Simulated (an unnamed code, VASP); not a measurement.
## Cross-check of W2COF (W2COF MXene monolayer) between VASP and the unnamed code

Wanted: the spread between two codes on one cell, functional and k mesh. Of the first pair: The structure shown is the start of the unnamed-code relaxation below; VASP solves that cell, so the two are compared at the walk's first step.

Calculated with the unnamed code; plane waves, with VASP 6.6.1 beside it; PBE with D3(BJ).

## (1) The starting structure

The cell holds 5 atoms: 1 F, 2 W, 1 C and 1 O. Its edges and angles: a = 3.125 Å, b = 3.125 Å, c = 40.001 Å, α = 90.0°, β = 90.0°, γ = 120.0°. Vacuum lies along c.

## (2) the unnamed code: relaxation, PBE with D3(BJ)

The unnamed code runs on its default PAW (the set named soft_2) files.

The two programs are compared at the cell with which this relaxation starts, whose forces are those of its first step.

input.yaml reads:

```yaml
crystal:
  lattice:
    - [3.125408, 0.0, 0.0]
    - [-1.562704, 2.7066827252, 0.0]
    - [0.0, 0.0, 40.0009932554]
  atoms:
    - { symbol: F, position: [0.3333333333, 0.6666666667, 0.4437389813] }
    - { symbol: W, position: [0.6666666667, 0.3333333333, 0.4668782751], spin: 1.0 }
    - { symbol: C, position: [0.0, 0.0, 0.4977075778] }
    - { symbol: W, position: [0.3333333333, 0.6666666667, 0.5285368805], spin: 1.0 }
    - { symbol: O, position: [0.6666666667, 0.3333333333, 0.5562610187] }
  periodic: [true, true, false]
magnetization:
  spin_polarized: true
kpoints:
  mp_grid: { grid: [12, 12, 1] }
hamiltonian:
  xc: pbe
  dispersion: d3bj
scf:
  occupations: { method: fermi_dirac, width: 0.05 }
  convergence: { dr2_threshold: 1.0e-09 }
relax:
  f_tol: 0.004
  max_steps: 90
  cell: {}
output:
  write_potential: true
  write_density: true
  volumetric_format: npy
```

Run with:

```console
dft run input.yaml --threads 2 --pin off --max-ram 3072MiB --backend cpu --events-out ev --progress --plain --runs-dir out
```

Numbers of over 12 decimals in the logs are rounded to 6 here.

Log:

```text
Warning: relax.cell: scf.convergence.dr2_threshold = 1e-9 eV is looser than the 2.37779551206e-10 eV advised for a relaxation that steers and ends on the stress (1e-10 eV for each atom of the cell: 5, times the square of relax.cell.stress_2d_tol = 0.05 N/m over 14.5 Å (the atoms' height at the walk's start and 5 Å past either face), 3.448e-2 GPa, over a crystal's default 0.05). What an SCF threshold leaves in a stress goes as its square root, and in the free energy as the threshold itself, and one threshold admits the most on a small cell: [figures from the program's tests cut] Set scf.convergence.dr2_threshold to 2.37779551206e-10 eV or tighter. [rest of the remark cut]
Engine: dft, x86_64-unknown-linux-gnu
Pseudopotentials: kind: paw
Pseudopotential: F, paw, valence charge 7, recommended cutoff 420 eV (normal), F.paw
Pseudopotential: W, paw, valence charge 14, recommended cutoff 420 eV (normal), W.paw
Pseudopotential: C, paw, valence charge 4, recommended cutoff 420 eV (normal), C.paw
Pseudopotential: O, paw, valence charge 6, recommended cutoff 420 eV (normal), O.paw
Functional definition: PBE
  parameter kappa = 0.804
  parameter beta = 0.066725
  exchange = pbe_x(kappa = kappa, mu = beta*pi^2/3)
  correlation = pbe_c(beta = beta)
Crystal: 5 atoms, lattice volume = 338.388 Å³
Basis set: ecut = 420 eV, 6565 PW (Γ), exchange–correlation on 48×48×540 points (8 copies of the dense FFT grid, shifted against one another)
Bands: 29, of which v1, the nominal top of the filled ones, is band 23 counted from 1 (22 counted from 0)
Symmetry: 6 space group operations
Space group: P3m1 (ITA 156), of the structure as read, at distance tolerance 7.0e-5 Å
Magnetic group: BNS 156.49 (UNI 1279), of the structure as read, at distance tolerance 7.0e-5 Å
k-points: 19 of 144 (time reversal used)
Non-local potential: F, projectors of the file, l = 0: 2, l = 1: 2, l = 2: 1
Non-local potential: W, projectors of the file, l = 0: 3, l = 1: 2, l = 2: 2, l = 3: 1
Non-local potential: C, projectors of the file, l = 0: 2, l = 1: 2, l = 2: 1
Non-local potential: O, projectors of the file, l = 0: 2, l = 1: 2, l = 2: 1
PAW form: soft (Blöchl's): semilocal exchange-correlation on the pseudo side does not see the compensation charge
PAW one-centre angular grid: F, 110 points (default); XC on 64 Gauss nodes
PAW one-centre angular grid: W, 590 points (default); XC on 64 Gauss nodes
PAW one-centre angular grid: C, 110 points (default); XC on 64 Gauss nodes
PAW one-centre angular grid: O, 110 points (default); XC on 64 Gauss nodes
Initial density: superposition of atomic densities (neutral atoms: chi_scale 0, normalization atom)
Starting moments: Σ|m| = 2 μB on 2 of 5 sites
Initial wavefunctions: pseudopotential atomic-orbital guess
Functional: x = pbe(κ = 0.804, μ = 0.219515), c = pbe(β = 0.066725)
SCF iter   1: F=—  HF=-22398.481798 eV  |F-HF|=—  |Δ(HF+E_count)|=         —  Δρ=3.09e-2 (↑3.09e-2 ↓2.93e-2)  dr2=2.48e1  dr2_m=6.47e-2  M=1.218 μB ∫|m|=1.263 μB  β_m=0.30  ethr=3.10e-3  ⟨swp⟩=15.9  Hψ=8747  notcnv=0
Mixer restart at iter 1: flushing history
preconditioner: auto → LDOS  [metal: Δε(μ)=0.055 eV  Ē_g=10.573 eV  σ=0.050 eV  W_gap=0.27  n_scr=24 (ndim 8)  ℏωp=10.5 eV  f_vac=0.806  D(μ)=2.98/eV (n_scr^D=16)]
spin=Collinear: LDOS preconditioning applied to the charge; magnetization (m = ρ↑ − ρ↓) channel mixes plain (no charge-response kernel on spin).
SCF iter   2: F=—  HF=-22395.485090 eV  |F-HF|=—  |Δ(HF+E_count)|=    3.00e0  Δρ=1.77e-2 (↑1.77e-2 ↓1.68e-2)  dr2=9.24e0  dr2_m=3.40e-2  M=1.245 μB ∫|m|=1.295 μB  β_m=0.50  ethr=3.10e-3  ⟨swp⟩=4.4  Hψ=2831  notcnv=0  defer=14
SCF iter   3: F=—  HF=-22394.004571 eV  |F-HF|=—  |Δ(HF+E_count)|=    1.48e0  Δρ=3.68e-3 (↑3.68e-3 ↓3.37e-3)  dr2=6.02e-2  dr2_m=9.80e-3  M=1.291 μB ∫|m|=1.335 μB  β_m=0.57  ethr=3.10e-3  ⟨swp⟩=5.3  Hψ=3419  notcnv=0  defer=13
SCF iter   4: F=—  HF=-22394.049389 eV  |F-HF|=—  |Δ(HF+E_count)|=         —  Δρ=1.96e-3 (↑1.96e-3 ↓1.61e-3)  dr2=1.08e-2  dr2_m=5.66e-3  M=1.242 μB ∫|m|=1.278 μB  β_m=0.57  ethr=1.34e-4  ⟨swp⟩=5.4  Hψ=3286  notcnv=0  defer=11
SCF iter   5: F=—  HF=-22394.057458 eV  |F-HF|=—  |Δ(HF+E_count)|=   8.07e-3  Δρ=1.04e-3 (↑1.04e-3 ↓8.59e-4)  dr2=2.17e-3  dr2_m=2.15e-3  M=1.257 μB ∫|m|=1.289 μB  β_m=0.79  ethr=2.39e-5  ⟨swp⟩=4.5  Hψ=2516  notcnv=0  defer=11
[...]
SCF iter   1: F=—  HF=-22396.558475 eV  |F-HF|=—  |Δ(HF+E_count)|=         —  Δρ=4.18e-6 (↑4.18e-6 ↓4.18e-6)  dr2=7.62e-9  dr2_m=1.10e-11  M=-0.000 μB ∫|m|=0.000 μB  β_m=0.65  ethr=1.55e-7  ⟨swp⟩=7.8  Hψ=15424  notcnv=0
eigensolver tolerance schedule: the retry pair's looser diagonalisation over-reported the residual by 9151.98 of it (diagonalisation noise at 0.84 of the residual, at the tolerance the schedule requests for it); recorded, not acted on — ethr = c·dr2/N_el stays at c = 1.0e-1
preconditioner: auto → LDOS  [metal: Δε(μ)=0.038 eV  Ē_g=10.606 eV  σ=0.050 eV  W_gap=0.18  n_scr=22 (ndim 8)  ℏωp=10.8 eV  f_vac=0.815  D(μ)=1.18/eV (n_scr^D=10)]
spin=Collinear: LDOS preconditioning applied to the charge; magnetization (m = ρ↑ − ρ↓) channel mixes plain (no charge-response kernel on spin).
SCF iter   2: F=—  HF=-22396.558429 eV  |F-HF|=—  |Δ(HF+E_count)|=   4.59e-5  Δρ=1.62e-6 (↑1.60e-6 ↓1.62e-6)  dr2=5.51e-9  dr2_m=3.24e-12  M=-0.000 μB ∫|m|=0.000 μB  β_m=0.48  ethr=1.69e-11  ⟨swp⟩=7.7  Hψ=5363  notcnv=0
SCF iter   3: F=—  HF=-22396.558440 eV  |F-HF|=—  |Δ(HF+E_count)|=   1.04e-5  Δρ=1.05e-6 (↑1.05e-6 ↓1.04e-6)  dr2=8.82e-10  dr2_m=1.99e-12  M=-0.000 μB ∫|m|=0.000 μB  β_m=0.53  ethr=1.23e-11  ⟨swp⟩=3.2  Hψ=1985  notcnv=0
SCF iter   4: F=-22396.558457 eV  HF=-22396.558452 eV  |F-HF|=4.48e-6  |Δ(HF+E_count)|=   1.29e-5  Δρ=3.91e-7 (↑3.90e-7 ↓3.91e-7)  dr2=2.59e-10  dr2_m=5.41e-13  M=-0.000 μB ∫|m|=0.000 μB  ethr=1.96e-12  ⟨swp⟩=16.3  Hψ=11060  notcnv=0
the starting moments were not kept: the SCF closed with an absolute magnetisation of 1.1e-6 μB, where they sum to 2 μB in size (2 sites). That is at most 0.1 of that sum. Measured as dr2_m measures the in/out step, that magnetisation stands 1.8e-13 eV from none, at or under the dr2_threshold of 1.0e-9 eV: it is no larger than a step whose dr2_m would equal this threshold.
SCF 12 converged in 4 iterations: F = -22396.558457 eV  dr2 = 2.59e-10
relax step  12: F+E_penalty+E_count = -22396.55845688 eV  Δ(F+E_penalty+E_count) = -7.292e-5 eV  max|allowed force component| = 1.692e-3 eV/Å  Δτ_max = 0.0000 Å  P = -0.004 N/m  Ω = 342.963 Å³  fix = [c, alpha, beta]  reactions: c -0.000 N/m  stress off target by 4.33e-3 N/m on what of the cell is left free  SCF on the basis re-selected at this cell (its energy is not comparable with the rows above)  (4 SCF iters)
basis re-selected at this cell: Δ(F+E_penalty+E_count) = -7.292e-5 eV, ΔP = +0.000 N/m vs the last step (what re-selecting the basis moved, of the pressure what is left beyond the Pulay correction that the steps carried, after the strain that the cell walked since its last selection, with what the two solves' SCF thresholds leave and, on support functions, any second-order correction that the steps lacked; it is no m [...]
WARN: The output density's exchange-correlation potential varies sharply where the density is thin. Do not read a vacuum level from v_tot or v_xc, or from such a field of the output density. On a cell that repeats whose density bears no net charge and no dipole along the vacuum's axis use v_es (v_loc + v_h of the components); under efield.dipole_correction with no amplitude use v_es + v_field, which holds any externa [...]
SCF converged after 4 iterations
Magnetization: -0.0000 μB (22.5000 up, 22.5000 down)
Absolute magnetization: 0.0000 μB (∫|ρ↑−ρ↓|, with the PAW one-centre terms)
Spin contamination: 0.0000 ħ² per cell (⟨S²⟩ above its minimum at these occupations)
Per-site moments (μB) at R_I (Å): [(8.53202135542568e-9, 0.967576), (-2.5159851151786986e-7, 0.834200), (1.404855676953782e-7, 0.834200), (-7.021800157642688e-8, 0.871814), (1.8027972073988202e-7, 0.871814)]
Free energy (F): -22396.558457 eV
Harris-Foulkes:  -22396.558452 eV  (|F-HF|=4.48e-6)
Internal energy: -22396.548990 eV  (E = F + TS)
E sigma→0 (E₀):  -22396.553723 eV
Entropy (-TS):   -0.009467 eV (-1.893 meV/atom)
Fermi energy:    -5.307859 eV
--- Per-component energies (eV) ---
  E_band       = -1253.526435
  E_kinetic    = 1375.894304
  E_local      = -177255.429790  (includes V_loc(G=0)·N_el)
  E_nonlocal   = 150.001049
  E_hartree    = 87784.187790
  E_xc         = -736.009533
  E_vxc        = -734.214039  (∫ρ·V_xc dr)
  E_paw        = -17582.497933  (= ΣΔE_a)
  E_vpaw       = -358.159306  (= ΣTr[D̂ρ^β])
  E_aug_tail   = 0.004414  (compensation charges beyond the density's cutoff)
  E_ewald      = 83868.397650
  E_disp       = -1.096941  (pairwise vdW)
  E_smearing   = -0.009467  (= −TS)
  E_closure    = 0.000000  (closes the sum)
  Σ components = -22396.558457   (vs F -22396.558457, Δ=0.00e0)
--- Forces (eV/Å), atoms counted from 1 ---
  atom   1  F      0.00000000    -0.00000000     0.00169227
  atom   2  W      0.00000000    -0.00000000    -0.00155138
  atom   3  C     -0.00000000     0.00000000    -0.00125033
  atom   4  W      0.00000000     0.00000000     0.00139276
  atom   5  O      0.00000000    -0.00000000    -0.00028186
  max |Σ_I F_I| component: 1.47e-6 eV/Å
--- 2D stress c σ (N/m, compression-positive) ---
       -0.004335       0.000000      -0.000000
        0.000000      -0.004335       0.000000
       -0.000000       0.000000      -0.000000
  P = ½ c Tr σ = -0.0043 N/m
--- Band table (eV; the first three rows and the last of 38) ---
  k-point 0 ↑: bands = [... 19 lower, -9.4605, -7.9076, -7.9076, -5.9372, -4.4974, -4.1246, -4.1246, -3.6230, ... 2 higher]
  k-point 1 ↑: bands = [... 19 lower, -9.2914, -7.9375, -7.7503, -5.9839, -4.4551, -4.0473, -3.9111, -3.7552, ... 2 higher]
  k-point 2 ↑: bands = [... 19 lower, -9.2940, -7.9936, -7.3325, -6.1074, -4.3033, -3.9535, -3.8293, -3.3810, ... 2 higher]
  k-point 18 ↓: bands = [... 19 lower, -10.1816, -6.8110, -6.7101, -6.2518, -4.3316, -3.0855, -3.0850, -1.5810, ... 2 higher]
  the weakly bound empty levels are not read free of the cell's end (no_gap_told)
--- Relaxed structure (10 steps of the walk, 10 accepted, 2 SCFs on fresh bases) ---
  F+E_penalty+E_count = -22396.55845688 eV   max|allowed force component| = 1.692e-3 eV/Å   (the final SCF, on the basis selected at the relaxed cell)
  cell:  # Å, volume = 342.9627 Å³
    - [3.146464, 0, 0]
    - [-1.573232, 2.724918, 0]
    - [0, 0, 40.0009932554]
  atoms:
    - { symbol: F, position: [0.333333, 0.666667, 0.438090] }
    - { symbol: W, position: [0.666667, 0.333333, 0.475186] }
    - { symbol: C, position: [0, 0, 0.497401] }
    - { symbol: W, position: [0.333333, 0.666667, 0.527721] }
    - { symbol: O, position: [0.666667, 0.333333, 0.554724] }
```

The job ended after 9.2 min (2 threads of Intel Xeon at 2.50GHz (Skylake/Cascade Lake), shared host; peak memory 0.79 GiB).

(Continued in part 2 of 2.)

[Lines on the potential files, build, host, timing and source positions are cut from VASP's logs without a mark.]

[Logs are printed without paths, hosts, clocks, repeated set-up lines and the standing remarks that a program may print on its own settings, such as how far it seeks lower states.]

[Hosts, paths, dates, database ids (printed as entryN), source tags and the programs' standing remarks are cut or masked in the printed files.]

[VASP runs that did not converge can be left out without a line of their own.]
